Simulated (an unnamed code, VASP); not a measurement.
# SnC (flat honeycomb sheet) in VASP and in the unnamed code

Contents of INCAR:

```
SYSTEM = SnC
PREC = Accurate ; ENCUT = 520
EDIFF = 1E-6 ; ISMEAR = -1
SIGMA = 0.02 ; LREAL = .False.
LASPH = .True. ; NELM = 150
ALGO = Fast ; ISIF = 2
LWAVE = .False. ; LCHARG = .False.
MAGMOM = 0 0 0 0 0 0 ; LORBIT = 11
LSORBIT = .True. ; GGA_COMPAT = .False.
LORBMOM = .True. ; LDIPOL = .True.
IDIPOL = 3 ; DIPOL = 0.5 0.5 0.500
GGA = PE ; NBANDS = 30
```

File KPOINTS:

```
Automatic mesh
0
Gamma
  12 12 1
  0 0 0
```

Contents of POSCAR:

```
SnC
1.0
    3.5943298630      0.0000000000      0.0000000000
   -1.7971649315      3.1127809710      0.0000000000
    0.0000000000      0.0000000000     16.0000000000
C Sn
1 1
Direct
    0.3333333333      0.6666666667      0.5000000000
    0.6666666667      0.3333333333      0.5000000000
```

Input for the unnamed code:

```yaml
crystal:
  lattice:
    - [3.594329863, 0.0, 0.0]
    - [-1.7971649315, 3.112780971, 0.0]
    - [0.0, 0.0, 16.0]
  atoms:
    - { symbol: C, position: [0.3333333333, 0.6666666667, 0.5] }
    - { symbol: Sn, position: [0.6666666667, 0.3333333333, 0.5] }
kpoints:
  mp_grid: { grid: [12, 12, 1] }
  band_path:
    path:
      - [0.0, 0.0, 0.0]
      - [0.5, 0.0, 0.0]
      - [0.3333333333, 0.3333333333, 0.0]
      - [0.0, 0.0, 0.0]
      - [0.0, 0.0, 0.5]
      - [0.5, 0.0, 0.5]
      - [0.3333333333, 0.3333333333, 0.5]
      - [0.0, 0.0, 0.5]
      - [0.5, 0.0, 0.5]
    npoints: 8
scf:
  occupations: { method: fermi_dirac, width: 0.02 }
hamiltonian:
  xc: pbe
  pseudopotentials: { kind: paw_fr }
output:
  forces: true
  stress: true
  eigenvalues: true
efield:
  axis: 3
  amplitude: 0
  dipole_correction: true
magnetization:
  noncollinear: true
  spin_orbit: true
```

Alike in both runs: task single point; functional PBE; k mesh 12 × 12 × 1; occupations fermi-dirac, width 0.02 eV; non-collinear spin, spin-orbit coupling.

```csv
,VASP,unnamed code
version,VASP 6.6.1,unnamed code
potentials or method,"VASP PAW PBE potentials, release 64 (C, Sn_d)","PAW with the unnamed code's default frozen-core files, fully relativistic files with spin-orbit coupling"
plane-wave cutoff (eV),520,420
valence electrons in the cell,18,18
```

The unnamed code gave:

```
gap on the k mesh at the Fermi level (eV) : 0.93
net moment per atom (μB)                  : 0.00
```

Task: Estimate VASP's values.

Result: gap on the k mesh at the Fermi level (eV): 0.92; net moment per atom (μB): 0.00.

The functional is the same, so the differences come from potentials, cutoffs and numerics.

Run times:

|  | VASP | unnamed code |
| --- | --- | --- |
| wall time | not given | 44 s |
| run on | 1 core | 2 threads |
| processor | Intel Xeon Platinum 8559C (Emerald Rapids) | Intel Xeon at 2.5 GHz (Skylake/Cascade Lake) |
| launch command | `mpirun -np 1 vasp_ncl > vasp.out` | `dft run input.yaml --threads 2 --pin off --max-ram 4096MiB --backend cpu --events-out ev --progress --plain --runs-dir out` |

Each time is that of a single run on a host shared with other jobs, which can slow it. A time includes anything else that the run computed. The unnamed code was a development build.
